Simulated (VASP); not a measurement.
Here is the system:

```xyz
3
Lattice="1.8250 -3.1610 0.0000 1.8250 3.1610 0.0000 0.0000 0.0000 5.9000" Properties=species:S:1:pos:R:3 pbc="T T T"
Sn     0.0000     0.0000     0.0000
S      1.8250     1.0537     1.4750
S      1.8250    -1.0537     4.4250
```

Level of theory: PBE GGA, VASP's PBE PAW potentials (set 64) (plane waves; VASP). Numerical set-up: 300 eV cut-off, 7×7×4 Γ-centred mesh, Fermi-Dirac smearing of 0.020 eV, potentials Sn_d S.

At this cut-off the stress carries a Pulay error, which pulls relaxed volumes low.

Task: Give the stress tensor in GPa (positive for a compressed cell).

Result: 
```
3.00  0.00  0.00
0.00  3.00  0.00
0.00  0.00  2.53
```
The pressure is its mean diagonal, 2.84 GPa.

The structure is a typed SnS2 crystal (P-3m1). The cell was not relaxed at this level.
